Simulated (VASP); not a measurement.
AlGaSb₂ (space group R3m): the formation energy from VASP (plane waves, PAW) at several levels of theory. The references are the elements' solids at the same level; no temperature or zero-point terms are added.   Spin-orbit coupling is left out.

| level | formation energy (eV/atom) |
|---|---|
| LDA | -0.126 |
| PBEsol | -0.109 |

The cell of the LDA run:

```cif
data_Al3Ga3Sb6
_chemical_formula_sum 'Al3 Ga3 Sb6'
_space_group_name_H-M_alt 'R3m :H'
_space_group_IT_number 160
_space_group_name_Hall 'R 3 -2"'
_cell_length_a 4.30783
_cell_length_b 4.30783
_cell_length_c 21.06015
_cell_angle_alpha 90.000
_cell_angle_beta 90.000
_cell_angle_gamma 120.000
loop_
_atom_site_label
_atom_site_type_symbol
_atom_site_symmetry_multiplicity
_atom_site_Wyckoff_symbol
_atom_site_fract_x
_atom_site_fract_y
_atom_site_fract_z
_atom_site_occupancy
Al1 Al 3 a 0.00000 0.00000 0.99979 1
Ga1 Ga 3 a 0.00000 0.00000 0.50000 1
Sb1 Sb 3 a 0.00000 0.00000 0.12562 1
Sb2 Sb 3 a 0.00000 0.00000 0.62461 1
```
(The calculation used a cell of 4 atoms; values per cell refer to that cell.)

Only levels that ran to the end are used. Left out are those held back, those with too coarse a band path, GW runs whose mesh misses a band edge, hybrids' fits of cells that aren't cubic and levels without matching references; a question may draw on a part of the rest.
